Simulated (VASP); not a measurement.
# BCNF₂: constrained RPA: how the levels kept from screening move one pair's Coulomb integrals

BCNF₂, molecule in box, 5 atoms in the cell. PBE, constrained RPA for the effective Coulomb interaction; PAW potentials N_GW, C_GW, B_GW, F_GW (PBE set).

Room added around the molecule (Å): 8; Target states: HOMO and LUMO; Empty bands asked for: 330; Cutoff of the response function (eV): 80.

## Input

INCAR.step1:
```
SYSTEM = BCNF2
  ENCUT = 490
  PREC = Accurate
  ISMEAR = -1
  SIGMA = 0.02
  LASPH = .True.
  EDIFF = 1E-7
  GGA = PE
  ALGO = Normal
  NELM = 150
  LWAVE = .True.
  LCHARG = .False.
```

INCAR.step2, as INCAR.step1 but for:
```
- NELM = 150
+ NELM = 40
+ NELMIN = 12
+ NBANDS = 343
+ LOPTICS = .True.
```

INCAR.step3:
```
SYSTEM = BCNF2
  ENCUT = 490
  PREC = Accurate
  ISMEAR = -1
  SIGMA = 0.02
  LASPH = .True.
  GGA = PE
  ALGO = CRPA
  NBANDS = 344
  ENCUTGW = 80
  PRECFOCK = Fast
  LOCALIZED_BASIS = BLOCH
  LWAVE = .False.
  LCHARG = .False.
  NTARGET_STATES = 13 14
```

INCAR.step4, as INCAR.step3 but for:
```
+ NCRPA_BANDS = 13 14
```

INCAR.step5 to INCAR.step6 change the same tag again: NCRPA_BANDS = 12 13 14 15, 11 12 13 14 15 16.

KPOINTS:
```
k-points
0
Gamma
  1 1 1
```

POSCAR:
```
BCNF2
1.0
   10.1700000000      0.0000000000      0.0000000000
    0.0000000000     11.0700000000      0.0000000000
    0.0000000000      0.0000000000      9.7400000000
N C B F
1 1 1 2
Direct
    0.3934955800      0.6385546500      0.5894712600
    0.4324041300      0.5495844600      0.5441221700
    0.4846558600      0.4301445400      0.4832289500
    0.6065044200      0.3980397500      0.5045431200
    0.4069075800      0.3614453500      0.4105287400
```

Commands (each step's output is kept before the next begins):
```
cat potpaw_PBE.64/N_GW/POTCAR potpaw_PBE.64/C_GW/POTCAR potpaw_PBE.64/B_GW/POTCAR potpaw_PBE.64/F_GW/POTCAR > POTCAR
cp INCAR.step1 INCAR
mpirun -np 4 vasp_std > vasp.out
cp INCAR.step2 INCAR
mpirun -np 4 vasp_std > vasp.out
cp INCAR.step3 INCAR
mpirun -np 4 vasp_std > vasp.out
rm WFULL*.tmp
cp INCAR.step4 INCAR
mpirun -np 4 vasp_std > vasp.out
rm WFULL*.tmp
cp INCAR.step5 INCAR
mpirun -np 4 vasp_std > vasp.out
rm WFULL*.tmp
cp INCAR.step6 INCAR
mpirun -np 4 vasp_std > vasp.out
```

## Result

- Smallest screened Coulomb mean in the table (eV): 8.61
- Largest (eV): 9.00

The same integrals with different levels kept from screening:

| Transitions left out of the screening | Number of target states | Screened Coulomb mean (eV) | Screened exchange between states (eV) | Bare exchange between states (eV) |
|---|---|---|---|---|
| nothing | 2 | 8.61 | 0.36 | 0.52 |
| HOMO and LUMO (bands 13 to 14) | 2 | 8.61 | 0.41 | 0.52 |
| HOMO-1 to LUMO+1 (bands 12 to 15) | 2 | 8.71 | 0.41 | 0.52 |
| HOMO-2 to LUMO+2 (bands 11 to 16) | 2 | 9.00 | 0.41 | 0.52 |

Target levels:

| Band | Energy (eV) | Occupation |
|---|---|---|
| 13 | -8.93 | 1.00 |
| 14 | -2.99 | 0.00 |

Limits: another level lies only 0.03 eV from the targets, so small changes of the settings can swap it in.

VASP 6.6.1 took 205 s on 4 cores (AMD EPYC 7R13 (Zen 3)), a shared host.
